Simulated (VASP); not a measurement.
Calculation: PBE GGA, VASP's PBE PAW potentials (set 64) (plane waves; VASP 6.6.1).

Input for VASP

POSCAR:
```
MnPd
1.0
  6.2299046113   0.0000000000   0.0000000000
  0.0000000000   3.1149523056   0.0000000000
  0.0000000000   0.0000000000   3.1149523056
Mn Pd
2 2
Cart
  0.0000000000   0.0000000000   0.0000000000
  3.1149523057   0.0000000000   0.0000000000
  1.5574761528   1.5574761528   1.5574761528
  4.6724284585   1.5574761528   1.5574761528
```

INCAR:
```
SYSTEM = MnPd
PREC = Accurate
ENCUT = 400
EDIFF = 1E-6
NELM = 100
ALGO = Normal
LREAL = .FALSE.
LASPH = .TRUE.
ISMEAR = 0
SIGMA = 0.05
GGA = PE
LMAXMIX = 4
ISPIN = 2
LORBIT = 11
LWAVE = .FALSE.
LCHARG = .FALSE.
ISIF = 2
```

### KPOINTS
```
Automatic mesh
0
Gamma
6 12 12
0 0 0
```

POTCAR, in this order: Mn_pv Pd (PBE.64 set). Program: vasp_std. The INCAR's MAGMOM line is left out here; it starts the two Mn atoms with antiparallel moments and Pd with none.

The run wrote:

### OSZICAR
```
       N       E                     dE             d eps       ncg     rms          rms(c)
DAV:   1     0.403933935151E+03    0.40393E+03   -0.22602E+04 13616   0.166E+03
DAV:   2     0.351560291064E+00   -0.40358E+03   -0.39028E+03 12273   0.459E+02
DAV:   3    -0.309830699657E+02   -0.31335E+02   -0.30061E+02 16912   0.119E+02
DAV:   4    -0.317717213706E+02   -0.78865E+00   -0.78270E+00 13952   0.200E+01
DAV:   5    -0.317853849196E+02   -0.13664E-01   -0.13652E-01 13218   0.312E+00    0.182E+01
DAV:   6    -0.345006857956E+02   -0.27153E+01   -0.84042E+01 17381   0.783E+01    0.333E+01
DAV:   7    -0.286994124845E+02    0.58013E+01   -0.44586E+01 17009   0.733E+01    0.933E+00
DAV:   8    -0.291595954489E+02   -0.46018E+00   -0.42256E+00 15176   0.138E+01    0.514E+00
DAV:   9    -0.291632452232E+02   -0.36498E-02   -0.63176E-01 15824   0.755E+00    0.262E+00
DAV:  10    -0.291752520715E+02   -0.12007E-01   -0.79419E-02 13104   0.232E+00    0.136E+00
DAV:  11    -0.291801556283E+02   -0.49036E-02   -0.11414E-02 14636   0.795E-01    0.272E-01
DAV:  12    -0.291806813860E+02   -0.52576E-03   -0.12748E-03 13369   0.278E-01    0.732E-02
DAV:  13    -0.291807624016E+02   -0.81016E-04   -0.32146E-04 14196   0.825E-02    0.343E-02
DAV:  14    -0.291807648304E+02   -0.24287E-05   -0.27972E-05 13809   0.372E-02    0.121E-02
DAV:  15    -0.291807633574E+02    0.14730E-05   -0.62327E-06 13380   0.206E-02    0.579E-03
DAV:  16    -0.291807636258E+02   -0.26844E-06   -0.12211E-06  6841   0.124E-02
   1 F= -.29180764E+02 E0= -.29178685E+02  d E =-.415775E-02  mag=     0.0000
```

**OUTCAR**
```
------------------------ aborting loop because EDIFF is reached ----------------------------------------
  FORCE on cell =-STRESS in cart. coord.  units (eV):
  Direction    XX          YY          ZZ          XY          YZ          ZX
  --------------------------------------------------------------------------------------
  Total       -1.9158161      0.4142288      0.4142288      0.0000000      0.0000000      0.0000000
  in kB      -50.7785387     10.9790974     10.9790974      0.0000000      0.0000000      0.0000000
  external PRESSURE =      -9.6067813 kB  Pullay stress =       0.0000000 kB
  volume of cell :       60.45
      direct lattice vectors                 reciprocal lattice vectors
     6.229904611  0.000000000  0.000000000     0.160516101  0.000000000  0.000000000
     0.000000000  3.114952306  0.000000000     0.000000000  0.321032203  0.000000000
     0.000000000  0.000000000  3.114952306     0.000000000  0.000000000  0.321032203
  FREE ENERGIE OF THE ION-ELECTRON SYSTEM (eV)
  ---------------------------------------------------
  free  energy   TOTEN  =       -29.1807636258 eV

  energy  without entropy=      -29.1766058789  energy(sigma->0) =      -29.17868475

 total charge

# of ion       s       p       d       tot
------------------------------------------
    1        0.315   6.219   4.926  11.461
    2        0.315   6.219   4.926  11.461
    3        0.522   0.472   8.512   9.505
    4        0.522   0.472   8.512   9.505
--------------------------------------------------
tot          1.674  13.382  26.877  41.932

 magnetization (x)

# of ion       s       p       d       tot
------------------------------------------
    1        0.032   0.022   3.851   3.905
    2       -0.032  -0.022  -3.851  -3.905
    3        0.000   0.000   0.000   0.000
    4        0.000   0.000   0.000   0.000
--------------------------------------------------
tot          0.000   0.000   0.000   0.000
```
(Selected blocks of OUTCAR.)

The run has a spin-polarised start.

The structure comes from a computed database's MnPd entry (Pm-3m); how it stands against other phases isn't given here. The cell is a doubled cubic one, not relaxed for this antiferromagnetic order, so an anisotropic stress remains.
